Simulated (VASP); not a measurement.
Method: PBE GGA, VASP's PBE PAW potentials (set 64) (plane waves; VASP 6.6.1).

Input for VASP

INCAR:
```
! general
SYSTEM = Li2O
PREC   = Accurate
ENCUT  = 520
LREAL  = .FALSE.   ! projection in real space or not
LASPH  = .TRUE.   ! aspherical one-centre terms

! electronic loop
EDIFF  = 1E-6   ! SCF stop (eV)
NELM   = 100   ! most electronic steps
ALGO   = Normal

! smearing
ISMEAR = 0   ! Gaussian
SIGMA  = 0.05   ! width (eV)

! functional
GGA    = PE   ! PBE

! ions
IBRION = 2
NSW    = 40   ! most ionic steps
ISIF   = 2   ! forces and stress, cell fixed
EDIFFG = -0.01   ! ionic stop

! output
LWAVE  = .FALSE.
LCHARG = .FALSE.
```

**POSCAR**
```
Li2O
1.0
  0.0000000000   2.3562000000   2.3562000000
  2.3562000000   0.0000000000   2.3562000000
  2.3562000000   2.3562000000   0.0000000000
Li O
2 1
Cartesian
  1.2981000000   1.2281000001   1.1781000000
  3.5343000000   3.5343000000   3.5343000000
  0.0000000000   0.0000000000   0.0000000000
```

KPOINTS:
```
Automatic mesh
0
Gamma
6 6 6
0 0 0
```

POTCAR, in this order: Li_sv O (PBE.64 set). Program: vasp_std.

Output

OUTCAR:
```
 ion  position               nearest neighbor table
   1  0.235  0.265  0.286-   3 1.94   3 2.00   3 2.08   3 2.14   2 2.24   2 2.31   2 2.36   2 2.36
                             2 2.41   2 2.48
   2  0.750  0.750  0.750-   3 2.04   3 2.04   3 2.04   3 2.04   1 2.24   1 2.31   1 2.36   1 2.36
                             1 2.41   1 2.48
   3  0.000  0.000  0.000-   1 1.94   1 2.00   2 2.04   2 2.04   2 2.04   2 2.04   1 2.08   1 2.14
  LATTYP: Found a face centered cubic cell.
 ALAT       =     4.7124000000
 Subroutine PRICEL returns:
 Original cell was already a primitive cell.
 Subroutine GETGRP returns: Found  1 space group operations
The static configuration has the point symmetry C_1 .
The dynamic configuration has the point symmetry C_1 .
 Subroutine INISYM returns: Found  1 space group operations
 Subroutine IBZKPT returns following result:
 Found    112 irreducible k-points:

 Following reciprocal coordinates:
            Coordinates               Weight
  0.000000  0.000000  0.000000      1.000000
  0.166667  0.000000  0.000000      2.000000
  0.000000  0.166667  0.000000      2.000000
  0.000000  0.000000  0.166667      2.000000
  0.166667  0.166667  0.166667      2.000000
  0.333333  0.000000  0.000000      2.000000
  0.000000  0.333333  0.000000      2.000000
  0.000000  0.000000  0.333333      2.000000
  0.333333  0.333333  0.333333      2.000000
  0.500000  0.000000  0.000000      1.000000
  0.000000  0.500000  0.000000      1.000000
  0.000000  0.000000  0.500000      1.000000
  0.500000  0.500000  0.500000      1.000000
  0.166667  0.166667  0.000000      2.000000
  0.000000  0.166667  0.166667      2.000000
  0.166667  0.000000  0.166667      2.000000
  0.333333  0.166667  0.000000      2.000000
  0.000000  0.333333  0.166667      2.000000
  0.166667  0.000000  0.333333      2.000000
  0.166667  0.166667 -0.166667      2.000000
  0.333333  0.166667  0.333333      2.000000
...
```

### OSZICAR
```
       N       E                     dE             d eps       ncg     rms          rms(c)
DAV:   1     0.400070088233E+02    0.40007E+02   -0.62133E+03  2256   0.129E+03
DAV:   2    -0.107703761820E+02   -0.50777E+02   -0.48303E+02  2578   0.230E+02
DAV:   3    -0.160182402747E+02   -0.52479E+01   -0.52296E+01  4150   0.606E+01
DAV:   4    -0.160829133232E+02   -0.64673E-01   -0.64628E-01  2856   0.782E+00
DAV:   5    -0.160833722730E+02   -0.45895E-03   -0.45891E-03  3440   0.572E-01    0.749E+00
DAV:   6    -0.143427920813E+02    0.17406E+01   -0.10226E+01  2252   0.199E+01    0.302E+00
DAV:   7    -0.142992249449E+02    0.43567E-01   -0.28442E-01  2582   0.431E+00    0.148E+00
DAV:   8    -0.142968962186E+02    0.23287E-02   -0.62104E-02  2528   0.312E+00    0.364E-01
DAV:   9    -0.142957752474E+02    0.11210E-02   -0.69727E-03  3250   0.776E-01    0.114E-01
DAV:  10    -0.142963398601E+02   -0.56461E-03   -0.10334E-03  2442   0.261E-01    0.610E-02
DAV:  11    -0.142963116609E+02    0.28199E-04   -0.66857E-05  2878   0.104E-01    0.922E-03
DAV:  12    -0.142963138454E+02   -0.21844E-05   -0.57932E-06  2750   0.238E-02    0.137E-03
DAV:  13    -0.142963140604E+02   -0.21500E-06   -0.49596E-07  2594   0.762E-03
   1 F= -.14296314E+02 E0= -.14296314E+02  d E =-.142963E+02
       N       E                     dE             d eps       ncg     rms          rms(c)
DAV:   1    -0.143113679006E+02   -0.15054E-01   -0.48208E+00  2240   0.253E+01    0.131E-01
DAV:   2    -0.143145609350E+02   -0.31930E-02   -0.34850E-02  2686   0.224E+00    0.684E-02
DAV:   3    -0.143144629132E+02    0.98022E-04   -0.68540E-04  3650   0.276E-01    0.297E-02
DAV:   4    -0.143144413504E+02    0.21563E-04   -0.12529E-04  2728   0.116E-01    0.978E-03
DAV:   5    -0.143144427340E+02   -0.13836E-05   -0.11470E-05  2780   0.337E-02    0.711E-03
DAV:   6    -0.143144428257E+02   -0.91673E-07   -0.10780E-06  2076   0.136E-02
   2 F= -.14314443E+02 E0= -.14314443E+02  d E =-.181288E-01
       N       E                     dE             d eps       ncg     rms          rms(c)
DAV:   1    -0.143140276299E+02    0.41510E-03   -0.22011E+01  2244   0.541E+01    0.286E-01
DAV:   2    -0.143314388521E+02   -0.17411E-01   -0.18799E-01  2678   0.522E+00    0.148E-01
DAV:   3    -0.143310657502E+02    0.37310E-03   -0.38364E-03  3702   0.641E-01    0.683E-02
DAV:   4    -0.143309334289E+02    0.13232E-03   -0.56151E-04  2614   0.247E-01    0.204E-02
DAV:   5    -0.143309425278E+02   -0.90989E-05   -0.58044E-05  2898   0.763E-02    0.153E-02
DAV:   6    -0.143309426024E+02   -0.74566E-07   -0.59443E-06  2902   0.304E-02
   3 F= -.14330943E+02 E0= -.14330943E+02  d E =-.346285E-01
       N       E                     dE             d eps       ncg     rms          rms(c)
DAV:   1    -0.143309437134E+02   -0.11855E-05   -0.69253E-02  2240   0.303E+00    0.147E-02
DAV:   2    -0.143309879833E+02   -0.44270E-04   -0.47947E-04  2680   0.260E-01    0.805E-03
DAV:   3    -0.143309866233E+02    0.13599E-05   -0.93698E-06  3716   0.322E-02    0.339E-03
DAV:   4    -0.143309864017E+02    0.22160E-06   -0.16399E-06  2152   0.129E-02
   4 F= -.14330986E+02 E0= -.14330986E+02  d E =-.346723E-01
       N       E                     dE             d eps       ncg     rms          rms(c)
DAV:   1    -0.143311717829E+02   -0.18516E-03   -0.11958E-01  2240   0.388E+00    0.288E-02
DAV:   2    -0.143312583812E+02   -0.86598E-04   -0.10164E-03  3136   0.350E-01    0.149E-02
DAV:   3    -0.143312505259E+02    0.78553E-05   -0.18374E-05  3342   0.450E-02    0.597E-03
DAV:   4    -0.143312496220E+02    0.90392E-06   -0.68617E-06  2888   0.249E-02
   5 F= -.14331250E+02 E0= -.14331250E+02  d E =-.263220E-03
       N       E                     dE             d eps       ncg     rms          rms(c)
DAV:   1    -0.143313028035E+02   -0.52278E-04   -0.81605E-02  2240   0.321E+00    0.243E-02
DAV:   2    -0.143313620302E+02   -0.59227E-04   -0.69518E-04  3142   0.290E-01    0.122E-02
DAV:   3    -0.143313566715E+02    0.53587E-05   -0.12573E-05  3348   0.373E-02    0.491E-03
DAV:   4    -0.143313560959E+02    0.57559E-06   -0.46552E-06  2828   0.205E-02
   6 F= -.14331356E+02 E0= -.14331356E+02  d E =-.369694E-03
       N       E                     dE             d eps       ncg     rms          rms(c)
DAV:   1    -0.143313586131E+02   -0.19416E-05   -0.20131E-02  2240   0.159E+00    0.122E-02
DAV:   2    -0.143313732464E+02   -0.14633E-04   -0.17214E-04  3140   0.144E-01    0.608E-03
DAV:   3    -0.143313719012E+02    0.13451E-05   -0.31265E-06  3334   0.186E-02    0.243E-03
DAV:   4    -0.143313717575E+02    0.14371E-06   -0.11014E-06  1674   0.102E-02
   7 F= -.14331372E+02 E0= -.14331372E+02  d E =-.385356E-03
```

**OUTCAR**
```
------------------------ aborting loop because EDIFF is reached ----------------------------------------
  FORCE on cell =-STRESS in cart. coord.  units (eV):
  Direction    XX          YY          ZZ          XY          YZ          ZX
  --------------------------------------------------------------------------------------
  Total       -0.6608891     -0.6607388     -0.6608979      0.0000729     -0.0006457     -0.0002199
  in kB      -40.4736803    -40.4644797    -40.4742239      0.0044674     -0.0395404     -0.0134662
  external PRESSURE =     -40.4707946 kB  Pullay stress =       0.0000000 kB
  volume of cell :       26.16
      direct lattice vectors                 reciprocal lattice vectors
     0.000000000  2.356200000  2.356200000    -0.212206095  0.212206095  0.212206095
     2.356200000  0.000000000  2.356200000     0.212206095 -0.212206095  0.212206095
     2.356200000  2.356200000  0.000000000     0.212206095  0.212206095 -0.212206095
 POSITION                                       TOTAL-FORCE (eV/Angst)
 -----------------------------------------------------------------------------------
      1.21723      1.19445      1.17846         0.005386      0.002092     -0.002003
      3.57484      3.55117      3.53431        -0.003310     -0.001141      0.000159
      0.04034      2.37299      2.35583        -0.002075     -0.000951      0.001844
 -----------------------------------------------------------------------------------
    total drift:                               -0.000161     -0.000083     -0.000403
  FREE ENERGIE OF THE ION-ELECTRON SYSTEM (eV)
  ---------------------------------------------------
  free  energy   TOTEN  =       -14.3313717575 eV

  energy  without entropy=      -14.3313717575  energy(sigma->0) =      -14.33137176

 reached required accuracy - stopping structural energy minimisation
```
(Selected blocks of OUTCAR.)

### CONTCAR
```
Li2O
   1.00000000000000
     0.0000000000000000    2.3561999999999999    2.3561999999999999
     2.3561999999999999    0.0000000000000000    2.3561999999999999
     2.3561999999999999    2.3561999999999999    0.0000000000000000
  Li              O
     2     1
Direct
     0.2452411925454877    0.2549108115395807    0.2616960410423524
     0.7449795399545992    0.7550251913000822    0.7621786502278384
     0.9949248408999102    0.0049184237603401    0.0122003448298107
```

The compound is Li2O in the antifluorite structure. In the starting cell atoms are displaced from their ideal sites. This run relaxes the ions in a fixed cell.
